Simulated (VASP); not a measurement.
Na5Ag2S4 (a cell with a defect), 11 atoms in the cell. The cell holds a defect, 11 atoms: a = 6.978 Å, b = 6.240 Å, c = 7.779 Å, α = 67.75°, β = 114.52°, γ = 87.65°. The cell was built by a generator and needn't be a form met in nature.

| Quantity | Value |
| --- | --- |
| Program | VASP 6.6.1 |
| Task | single point |
| Functional | PBE |
| Potentials or basis | VASP PAW PBE potentials, release 64 (Ag, Na_pv, S) |
| Cutoff | 520 eV |
| k mesh | 3 × 3 × 3 |
| Occupations | fermi-dirac, width 0.1 eV |
| Spin | no spin polarisation |
| Dipole correction | no |
| Further INCAR settings | ALGO = Fast; EDIFF = 1e-06; NBANDS = 52 |

Potentials or basis: VASP PAW PBE potentials, release 64 (Ag, Na_pv, S).

Command:

```bash
$ cat potpaw_PBE.64/Ag/POTCAR potpaw_PBE.64/Na_pv/POTCAR potpaw_PBE.64/S/POTCAR > POTCAR
$ mpirun -np 1 vasp_std > vasp.out
```

Hardware: 1 thread of Intel(R) Xeon(R) Platinum 8559C (Emerald Rapids), on a shared host.

Estimate the wall time of this run.

Wall time 3.6 min on 1 thread of Intel(R) Xeon(R) Platinum 8559C (Emerald Rapids), on a shared host, peak memory 0.48 GiB. Counts: scf iterations 17, k points 14.
